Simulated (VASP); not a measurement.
Here is the system:

```
CdHg3Te4
1.0
    6.50589     0.00000     0.00000
    0.00000     6.50589     0.00000
    0.00000     0.00000     6.50589
Hg Te Cd
3 4 1
Direct
  0.00000   0.00000   0.00000
  0.50000   0.50000   0.00000
  0.50000   0.00000   0.50000
  0.24976   0.25024   0.25024
  0.75024   0.74976   0.25024
  0.75024   0.25024   0.74976
  0.24976   0.74976   0.74976
  0.00000   0.50000   0.50000
```

Level of theory: PBEsol GGA, VASP's PBE PAW potentials (set 64) (plane waves; VASP). Numerical set-up: 400 eV cut-off, 6×6×6 Γ-centred mesh, tetrahedra with Blöchl corrections, potentials Hg Te Cd.

The cores are frozen, which limits the accuracy of field gradients.

### Question
Give the principal components of the electric field gradient (V/Å²) and the asymmetry η at each nucleus.

### Answer

```csv
atom,Vxx,Vyy,Vzz,η
Hg1,-1.8,-1.8,3.6,0.00
Hg2,-1.8,-1.8,3.6,0.00
Hg3,-1.8,-1.8,3.6,0.00
Te4,35.0,35.0,-70.0,0.00
Te5,35.0,35.0,-70.0,0.00
Te6,35.0,35.0,-70.0,0.00
Te7,35.0,35.0,-70.0,0.00
Cd8,0.0,0.0,0.0,-
```

The structure was generated: CdHg3Te4 was put into an ordered model structure (P-43m), which need not be its known phase. It was relaxed first.
